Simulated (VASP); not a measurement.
Wanted: the native input for a VASP 6.6.1 run.

- Task: relaxation of cell and atoms
- Functional: PBE
- Potentials or basis: VASP PAW PBE potentials, release 64 (Ga_d, Sn_d, Se)
- Cutoff: 520 eV
- k mesh: 5 × 5 × 5
- Occupations: gaussian, width 0.15 eV
- Spin: no spin polarisation
- Further INCAR settings: PREC = Normal; LREAL = Auto; ALGO = Fast; EDIFF = 1e-05; ISYM = 0; IBRION = 2; EDIFFG = -0.03; NSW = 110; ISIF = 3

The structure of Ga2SnSe lies in POSCAR:

```
Ga2SnSe
1.0
   -3.0466131900      3.0887830800      6.3885486700
    2.9849777500     -3.0007436400      6.3144659600
    3.0960238000      3.0501542600     -6.3449728900
Ga Sn Se
4 2 2
Direct
    0.1267307400      0.1246757500      0.5134008400
    0.6117519100      0.6323359700      0.4943321100
    0.8734747300      0.3812060800      0.9955831000
    0.3655820300      0.8688990000      0.9809456000
    0.0219041900      0.9993413200      0.0164696900
    0.7487038600      0.2571798300      0.5002416900
    0.5014721300      0.4909954400      0.9931292000
    0.2547256000      0.7570611400      0.4969397300
```

The cell was built by a generator and needn't be a form met in nature.

The input as run:

INCAR

```
SYSTEM = Ga2SnSe
  PREC = Normal
  ENCUT = 520
  EDIFF = 1E-5
  ISMEAR = 0
  SIGMA = 0.15
  LREAL = Auto
  LASPH = .True.
  NELM = 80
  ALGO = Fast
  ISIF = 3
  LWAVE = .False.
  LCHARG = .False.
  GGA = PE
  IBRION = 2
  NSW = 110
  EDIFFG = -0.03
  ISYM = 0
  KPAR = 8
```

KPOINTS

```
Automatic mesh
0
Gamma
  5 5 5
  0 0 0
```

Potentials or basis: VASP PAW PBE potentials, release 64 (Ga_d, Sn_d, Se).

Launch:

```console
$ cat potpaw_PBE.64/Ga_d/POTCAR potpaw_PBE.64/Sn_d/POTCAR potpaw_PBE.64/Se/POTCAR > POTCAR
$ mpirun -np 8 vasp_std > vasp.out
```

It gave:

The relaxed volume is 28.21 Å³/atom, the relaxed cell is a = 7.487 Å, b = 7.482 Å, c = 7.483 Å, α = 132.18°, β = 132.17°, γ = 69.95° and the space group after relaxing (to 0.05 Å) is C2 (No. 5). The energy gained by relaxing is 30.4 meV/atom. The ionic steps are 36, the pressure after relaxing is 0.1 GPa and the largest force after relaxing is 0.029 eV/Å. The band gap on the k mesh is none (metal or under the smearing width).

Run time: 30 min on 8 MPI ranks on Intel(R) Xeon(R) Platinum 8559C (Emerald Rapids), with other jobs on the host, peak memory 0.72 GiB a rank.
